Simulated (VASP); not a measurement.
Here is the system:

```yaml
crystal:
  lattice:
    - [3.82064, 0.00000, 0.00000]
    - [0.00000, 3.82064, 0.00000]
    - [0.00000, 0.00000, 3.82064]
  atoms:
    - { symbol: Tl, position: [0.00000, 0.00000, 0.00000] }
    - { symbol: Cl, position: [0.50000, 0.50000, 0.50000] }
```

These are SCAN meta-GGA, VASP's PBE PAW potentials (set 64) (plane waves; VASP) values and carry that method's errors. Numerical set-up: 520 eV cut-off, 8×8×8 Γ-centred mesh, tetrahedra with Blöchl corrections, potentials Tl_d Cl.

Unless said otherwise, spin-orbit coupling is left out, though it shifts the bands of the heavy elements here.

Task: Give the energies of bands 7 to 13 at the high-symmetry points, in eV from the valence-band maximum.

Result: 
```
band      Γ      X      M      R
----  -----  -----  -----  -----
7     -4.64  -5.60  -3.47  -2.27
8     -1.57  -1.12  -3.06  -2.07
9     -1.57  -1.12  -3.06  -2.07
10    -1.57   0.00  -1.09  -2.07
11     8.18   2.43   5.21   2.81
12     8.18   6.92   5.21   2.81
13     8.18   6.92   8.74   2.81
```

The gap is direct, 2.43 eV, from the valence maximum at X to the conduction minimum at X.

The compound is TlCl in the CsCl type structure. It was relaxed first.
